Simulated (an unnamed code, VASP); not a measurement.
**Cross-check of Al5Ga3N8 (alloy, x = 0.375, one random ordering in a cell of 16 atoms (invented)) between VASP and the unnamed code**

One calculation is typed for both programs; each brings its own data sets. How far apart do they land? The cell is generated by rule, not measured, and may not be a known phase. The cell is taken from a series of runs on this material, whose earlier steps may have relaxed, scaled, displaced or heated it; both programs get it as it stands.

Method: plane waves, with VASP 6.6.1 beside it; r2SCAN, in the unnamed code.

**1. Starting point**

The structure is tetragonal, space group I-4m2 (No. 119). The conventional cell has a = 6.247 Å, b = 6.247 Å, c = 8.826 Å, α = 90.00°, β = 90.00°, γ = 90.00°. Al has 4 N at 1.89 to 1.90 Å nearest. Al has 4 N at 1.90 Å nearest. Nearest to Ga lie 4 N at 1.94 to 1.95 Å. Ga has 4 N at 1.94 Å nearest. N has 3 Al at 1.90 Å and 1 Ga at 1.95 Å nearest. Nearest to N lie 2 Al at 1.89 Å and 2 Ga at 1.94 Å. Farther neighbours and most contacts between anions are not listed.

Coordinates:

```xyz
16
Lattice="-3.1234 3.1234 4.4132 3.1234 -3.1234 4.4132 3.1234 3.1234 -4.4132" Properties=species:S:1:pos:R:3 pbc="T T T"
Al    1.5623    1.5623    0.0000
Al    1.5612   -1.5612    4.4132
Al    3.1234    0.0000    2.2066
Al   -1.5612    1.5612    4.4132
Al    1.5612    1.5612    4.4132
Ga    0.0000    0.0000    2.2076
Ga    0.0000    0.0000    6.6188
Ga    0.0000    3.1234    2.2066
N     3.1234    1.5284    1.0782
N     0.0000    1.5622    1.0555
N     1.5284    3.1234   -1.0782
N     1.5950    0.0000    3.3349
N    -1.5612    3.1234    3.3577
N     1.5612    3.1234    3.3577
N     0.0000    1.5950    5.4914
N     0.0000    4.6847    1.0555
```

**2. VASP: relaxation of cell and atoms, r2SCAN, pair 1**

The relaxed volume is the usual yardstick between codes: in a stiff, nearly cubic crystal its relative difference is about their pressure difference at one cell divided by the bulk modulus.

Lines of VASP's logs that name or quote its potential files are left out.

Contents of INCAR:

```
SYSTEM = Al5Ga3N8
PREC = Accurate
ENCUT = 660
EDIFF = 1E-07
NELM = 120
ISMEAR = 0
SIGMA = 0.02
LREAL = .FALSE.
ALGO = Normal
METAGGA = R2SCAN
LASPH = .TRUE.
NBANDS = 63
LORBIT = 11
LWAVE = .FALSE.
LCHARG = .FALSE.
ISIF = 3
IBRION = 2
NSW = 80
EDIFFG = -0.005
GGA_COMPAT = .FALSE.
NELMIN = 4
EFERMI = MIDGAP
LMIXTAU = .TRUE.
KPAR = 4
```

Contents of POSCAR:

```
Al5Ga3N8
1.0
   -3.1234250000      3.1234250000      4.4131820000
    3.1234250000     -3.1234250000      4.4131820000
    3.1234250000      3.1234250000     -4.4131820000
Al Ga N
5 3 8
Direct
    0.2500861468      0.2500861468      0.5001724068
    0.2500861468      0.7499137399      0.0000000000
    0.2499999433      0.7499999433      0.5000000000
    0.7499137399      0.2500861468      0.0000000000
    0.7499137399      0.7499137399      0.4998275932
    0.2501152230      0.2501152230      0.0000000000
    0.7498846637      0.7498846637      0.0000000000
    0.7499999433      0.2499999433      0.5000000000
    0.3668269619      0.6221610903      0.7446658716
    0.3696548656      0.1195799878      0.2500748777
    0.3778387964      0.1225046680      0.7446658716
    0.3778387964      0.6331729248      0.2553341284
    0.8804198988      0.1304947766      0.2500748777
    0.8804198988      0.6303450211      0.7499251223
    0.8774952187      0.6221610903      0.2553341284
    0.8695051101      0.1195799878      0.7499251223
```

Contents of KPOINTS:

```
Automatic mesh
0
Gamma
4 4 4
0 0 0
```

Potentials, in the order of the species: Al, Ga_d and N (PBE family, release 64).

Started as:

```console
$ mpirun -np 4 vasp_std
```

Numbers of over 12 decimals in the logs are rounded to 6 here.

Output:

```text
[banner, memory and clock lines left out]
running    4 mpi-ranks, on    1 nodes
 distrk:  each k-point on    1 cores,    4 groups
 distr:  one band on    1 cores,    1 groups

 POSCAR found type information on POSCAR AlGaN
 POSCAR found :  3 types and      16 ions
|                                                                             |
|               ----> ADVICE to this user running VASP <----                  |
|                                                                             |
|     You enforced a specific xc type in the INCAR file but a different       |
|     [... a line on the potential file left out ...]
|     I HOPE YOU KNOW WHAT YOU ARE DOING!                                     |
|                                                                             |

 LDA part: xc-table for (None), standard interpolation
 POSCAR, INCAR and KPOINTS ok, starting setup
 FFT: planning ... GRIDC
 FFT: planning ... GRID_SOFT
 FFT: planning ... GRID
 WAVECAR not read
 entering main loop
       N       E                     dE             d eps       ncg     rms          rms(c)
DAV:   1     0.116726819115E+04    0.11673E+04   -0.47345E+04  1905   0.251E+03
DAV:   2     0.103741646312E+03   -0.10635E+04   -0.97046E+03  1678   0.759E+02
DAV:   3    -0.173373276330E+03   -0.27711E+03   -0.26395E+03  1968   0.248E+02
DAV:   4    -0.197167629873E+03   -0.23794E+02   -0.23495E+02  2100   0.787E+01
DAV:   5    -0.198289681301E+03   -0.11221E+01   -0.11189E+01  2260   0.178E+01    0.237E+01
DAV:   6    -0.164393516134E+03    0.33896E+02   -0.50048E+01  2668   0.592E+01    0.926E+00
DAV:   7    -0.159247364050E+03    0.51462E+01   -0.79428E+00  1852   0.150E+01    0.549E+00
DAV:   8    -0.168949240455E+03   -0.97019E+01   -0.66380E+00  2373   0.180E+01    0.435E+00
DAV:   9    -0.162759126243E+03    0.61901E+01   -0.30422E+00  1829   0.106E+01    0.944E-01
DAV:  10    -0.161464436082E+03    0.12947E+01   -0.68226E-01  2172   0.620E+00    0.346E-01
DAV:  11    -0.161444892680E+03    0.19543E-01   -0.22418E-01  1963   0.353E+00    0.531E-01
DAV:  12    -0.161489361637E+03   -0.44469E-01   -0.13004E-02  2157   0.790E-01    0.464E-01
DAV:  13    -0.161533574962E+03   -0.44213E-01   -0.13219E-02  2017   0.118E+00    0.343E-01
DAV:  14    -0.161557143522E+03   -0.23569E-01   -0.71353E-03  1965   0.817E-01    0.137E-01
[...]
DAV:  18    -0.161563699337E+03   -0.66719E-03   -0.27010E-04  1920   0.150E-01    0.298E-02
DAV:  19    -0.161563656645E+03    0.42692E-04   -0.80866E-05  2010   0.183E-01    0.448E-03
DAV:  20    -0.161563667557E+03   -0.10912E-04   -0.88595E-06  1975   0.229E-02    0.559E-03
DAV:  21    -0.161563696297E+03   -0.28741E-04   -0.58327E-06  1800   0.180E-02    0.471E-03
DAV:  22    -0.161563707771E+03   -0.11473E-04   -0.20243E-06  1905   0.195E-02    0.102E-03
DAV:  23    -0.161563709332E+03   -0.15613E-05   -0.80069E-07  2023   0.767E-03    0.148E-03
DAV:  24    -0.161563709086E+03    0.24544E-06   -0.13335E-07  1365   0.361E-03    0.801E-04
DAV:  25    -0.161563709002E+03    0.84736E-07   -0.54971E-08  1064   0.239E-03
   1 F= -.16156371E+03 E0= -.16156371E+03  d E =-.161564E+03
[...]
2 F= -.16156483E+03 E0= -.16156483E+03  d E =-.112176E-02
[...]
3 F= -.16156531E+03 E0= -.16156531E+03  d E =-.160431E-02
[...]
4 F= -.16156536E+03 E0= -.16156536E+03  d E =-.466882E-04
[...]
5 F= -.16156539E+03 E0= -.16156539E+03  d E =-.767414E-04
 curvature:  -0.28 expect dE=-0.634E-05 dE for cont linesearch -0.276E-05
 ZBRENT: interpolating
 opt :   0.6496  next Energy=  -161.565393 (dE=-0.802E-04)
 bond charge predicted
       N       E                     dE             d eps       ncg     rms          rms(c)
DAV:   1    -0.161565399747E+03   -0.96215E-05   -0.63517E-04  2051   0.195E-01    0.181E-02
DAV:   2    -0.161565392885E+03    0.68621E-05   -0.39927E-05  2244   0.835E-02    0.870E-03
DAV:   3    -0.161565388183E+03    0.47027E-05   -0.73809E-06  2812   0.305E-02    0.297E-03
DAV:   4    -0.161565389457E+03   -0.12746E-05   -0.31201E-06  1743   0.106E-02    0.186E-03
DAV:   5    -0.161565388808E+03    0.64944E-06   -0.36700E-07  1657   0.613E-03    0.903E-04
DAV:   6    -0.161565389228E+03   -0.42036E-06   -0.89215E-08  1243   0.300E-03    0.458E-04
DAV:   7    -0.161565388825E+03    0.40297E-06   -0.21305E-08  1001   0.132E-03    0.105E-04
DAV:   8    -0.161565389045E+03   -0.21943E-06   -0.85946E-09   952   0.962E-04    0.714E-05
DAV:   9    -0.161565388958E+03    0.86740E-07   -0.38951E-09   945   0.565E-04
   6 F= -.16156539E+03 E0= -.16156539E+03  d E =-.756463E-04
 curvature:  -0.35 expect dE=-0.663E-05 dE for cont linesearch -0.218E-08
 trial: gam= 0.06711 g(F)=  0.307E-05 g(S)=  0.161E-04 ort = 0.145E-05 (trialstep = 0.873E+00)
 search vector abs. value=  0.209E-04
 reached required accuracy - stopping structural energy minimisation
```

From OUTCAR (step 2):

```text
ion  position               nearest neighbor table
   1  0.250  0.250  0.500-  10 1.89  13 1.89   9 1.90  11 1.90   7 3.12   6 3.12   3 3.12   8 3.12
                             3 3.12   8 3.12   4 3.12   2 3.12   6 3.12   7 3.12   4 3.12   2 3.12
   2  0.250  0.750  0.000-  10 1.89  14 1.89  12 1.90   9 1.90   6 3.12   7 3.12   8 3.12   3 3.12
                             3 3.12   8 3.12   1 3.12   5 3.12   7 3.12   6 3.12   5 3.12   1 3.12
   3  0.250  0.750  0.500-   9 1.90  15 1.90  12 1.90  11 1.90   1 3.12   4 3.12   2 3.12   5 3.12
                             5 3.12   2 3.12   4 3.12   1 3.12   7 3.12   7 3.12   6 3.12   6 3.12
   4  0.750  0.250  0.000-  13 1.89  16 1.89  15 1.90  11 1.90   6 3.12   7 3.12   3 3.12   8 3.12
                             8 3.12   3 3.12   5 3.12   1 3.12   7 3.12   6 3.12   1 3.12   5 3.12
   5  0.750  0.750  0.500-  16 1.89  14 1.89  12 1.90  15 1.90   6 3.12   7 3.12   3 3.12   8 3.12
                             3 3.12   8 3.12   4 3.12   2 3.12   7 3.12   6 3.12   2 3.12   4 3.12
   6  0.250  0.250  0.000-  10 1.94  16 1.94  11 1.95  12 1.95   2 3.12   4 3.12   5 3.12   1 3.12
                             1 3.12   5 3.12   4 3.12   2 3.12   3 3.12   3 3.12
   7  0.750  0.750  0.000-  14 1.94  13 1.94   9 1.95  15 1.95   2 3.12   4 3.12   1 3.12   5 3.12
                             5 3.12   1 3.12   4 3.12   2 3.12   3 3.12   3 3.12
   8  0.750  0.250  0.500-  10 1.94  16 1.94  14 1.94  13 1.94   1 3.12   2 3.12   4 3.12   5 3.12
                             5 3.12   4 3.12   2 3.12   1 3.12
   9  0.367  0.622  0.745-   2 1.90   1 1.90   3 1.90   7 1.95
  10  0.370  0.120  0.250-   2 1.89   1 1.89   8 1.94   6 1.94
  11  0.378  0.123  0.745-   4 1.90   1 1.90   3 1.90   6 1.95
  12  0.378  0.633  0.255-   2 1.90   5 1.90   3 1.90   6 1.95
  13  0.880  0.130  0.250-   4 1.89   1 1.89   8 1.94   7 1.94
  14  0.880  0.630  0.750-   5 1.89   2 1.89   8 1.94   7 1.94
  15  0.877  0.622  0.255-   4 1.90   5 1.90   3 1.90   7 1.95
  16  0.870  0.120  0.750-   5 1.89   4 1.89   8 1.94   6 1.94

  LATTYP: Found a body centered tetragonal cell.
 ALAT       =     6.2468500000
 C/A-ratio  =     1.4129303569

 Subroutine GETGRP returns: Found  8 space group operations
 (whereof  8 operations were pure point group operations)

The static configuration has the point symmetry D_2d.

 Found     13 irreducible k-points:

   k-points           NKPTS =     13   k-points in BZ     NKDIM =     13   number of bands    NBANDS=     63

   dimension x,y,z NGX =    54 NGY =   54 NGZ =   54
   dimension x,y,z NGXF=   108 NGYF=  108 NGZF=  108

   ENCUT  =  660.0 eV  48.51 Ry    6.96 a.u.  13.08 13.08 13.08*2*pi/ulx,y,z

   NELECT =      94.0000    total number of electrons

 k-points in reciprocal lattice and weights: Automatic mesh
   0.00000000  0.00000000  0.00000000       0.016
   0.25000000 -0.00000000  0.00000000       0.125
   0.50000000 -0.00000000  0.00000000       0.062
   0.25000000  0.25000000  0.00000000       0.125
   0.50000000  0.25000000  0.00000000       0.250
  -0.25000000  0.25000000  0.00000000       0.062
   0.50000000  0.50000000  0.00000000       0.031
   0.25000000  0.25000000  0.25000000       0.031
  -0.25000000  0.25000000  0.25000000       0.062
   0.50000000  0.50000000  0.25000000       0.062
  -0.25000000  0.50000000  0.25000000       0.125
  -0.25000000 -0.25000000  0.25000000       0.031
   0.50000000  0.50000000  0.50000000       0.016

 average (electrostatic) potential at core
       1 -75.0793       2 -75.0793       3 -75.1624       4 -75.0793       5 -75.0793
       6 -67.4309       7 -67.4309       8 -67.3803       9 -63.5512      10 -63.6511
      11 -63.5512      12 -63.5512      13 -63.6511      14 -63.6511      15 -63.5512
      16 -63.6511

 E-fermi :   7.3225

 k-point     1 :       0.0000    0.0000    0.0000
  band No.  band energies     occupation
    ...
     43       4.9377      2.00000
     44       4.9529      2.00000
     45       5.3468      2.00000
     46       5.4908      2.00000
     47       5.4908      2.00000
     48       9.1543      0.00000
     49       9.3482      0.00000
     50       9.3482      0.00000
     51       9.4817      0.00000
     52      11.4245      0.00000
    ...

 k-point     2 :       0.2500   -0.0000    0.0000
  band No.  band energies     occupation
    ...
     43       4.6022      2.00000
     44       4.8766      2.00000
     45       4.9008      2.00000
     46       5.3139      2.00000
     47       5.3833      2.00000
     48      10.0418      0.00000
     49      10.1493      0.00000
     50      10.1679      0.00000
     51      10.3404      0.00000
     52      11.8623      0.00000
    ...

 k-point     3 :       0.5000   -0.0000    0.0000
  band No.  band energies     occupation
    ...
     43       4.0846      2.00000
     44       4.9892      2.00000
     45       4.9901      2.00000
     46       5.1526      2.00000
     47       5.2233      2.00000
     48      11.3126      0.00000
     49      11.3518      0.00000
     50      11.6640      0.00000
     51      11.8056      0.00000
     52      11.8308      0.00000
    ...

  Total        0.0435746      0.0435746     -0.0393703      0.0000000     -0.0000000      0.0000000
  in kB        0.4046464      0.4046464     -0.3656038      0.0000000     -0.0000000      0.0000000
  external PRESSURE =       0.1478963 kB  Pullay stress =       0.0000000 kB

  energy-cutoff  :      660.00
  volume of cell :      172.53
      direct lattice vectors                 reciprocal lattice vectors
    -3.125811231  3.125811231  4.414510823     0.000000000  0.159958476  0.113262833
     3.125811231 -3.125811231  4.414510823     0.159958476  0.000000000  0.113262833
     3.125811231  3.125811231 -4.414510823     0.159958476  0.159958476  0.000000000

 POSITION                                       TOTAL-FORCE (eV/Angst)
 -----------------------------------------------------------------------------------
      1.56443      1.56443     -0.00000         0.000279      0.000279      0.000000
      4.68719      1.56443     -0.00000        -0.000279      0.000279      0.000000
      3.12581      0.00000      2.20725        -0.000000      0.000000      0.000000
     -1.56138      1.56138      4.41451         0.000279     -0.000279      0.000000
      1.56138      1.56138      4.41451        -0.000279     -0.000279      0.000000
      3.12581      3.12581     -2.20591         0.000000     -0.000000     -0.004830
      3.12581      3.12581      2.20591         0.000000     -0.000000      0.004830
      0.00000      3.12581      2.20725        -0.000000      0.000000     -0.000000
      3.12581      1.52665      1.07683        -0.000000      0.001477      0.000725
     -0.00000      1.56343      1.05240        -0.000000      0.001116     -0.000376
      1.52665      3.12581     -1.07683         0.001477      0.000000     -0.000725
      1.59916      0.00000      3.33768        -0.001477      0.000000     -0.000725
     -1.56238      3.12581      3.36211         0.001116      0.000000      0.000376
      1.56238      3.12581      3.36211        -0.001116      0.000000      0.000376
      0.00000      1.59916      5.49134        -0.000000     -0.001477      0.000725
     -0.00000      4.68819      1.05240         0.000000     -0.001116     -0.000376
 -----------------------------------------------------------------------------------
    total drift:                                0.000000     -0.000000      0.002852

  FREE ENERGIE OF THE ION-ELECTRON SYSTEM (eV)
  ---------------------------------------------------
  free  energy   TOTEN  =      -161.5653889578 eV

  energy  without entropy=     -161.5653889578  energy(sigma->0) =     -161.56538896

 reached required accuracy - stopping structural energy minimisation

 total charge
# of ion       s       p       d       tot
------------------------------------------
    1        0.370   0.451   0.000   0.821
    2        0.370   0.451   0.000   0.821
    3        0.367   0.444   0.000   0.811
    4        0.370   0.451   0.000   0.821
    5        0.370   0.451   0.000   0.821
    6        0.755   0.893  10.192  11.841
    7        0.755   0.893  10.192  11.841
    8        0.757   0.906  10.200  11.864
    9        1.227   2.623   0.000   3.850
   10        1.229   2.609   0.000   3.838
   11        1.227   2.623   0.000   3.850
   12        1.227   2.623   0.000   3.850
   13        1.229   2.609   0.000   3.838
   14        1.229   2.609   0.000   3.838
   15        1.227   2.623   0.000   3.850
   16        1.229   2.609   0.000   3.838
--------------------------------------------------
tot         13.937  25.866  30.585  70.388

[... 3 further parts left out ...]
```

(Continued in part 2 of 3.)

[Lines on the potential files, build, host, timing and source positions are cut from VASP's logs without a mark.]

[Logs are printed without paths, hosts, clocks, repeated set-up lines and the standing remarks that a program may print on its own settings, such as how far it seeks lower states.]

[Hosts, paths, dates, database ids (printed as entryN), source tags and the programs' standing remarks are cut or masked in the printed files.]

[VASP runs that did not converge can be left out without a line of their own.]
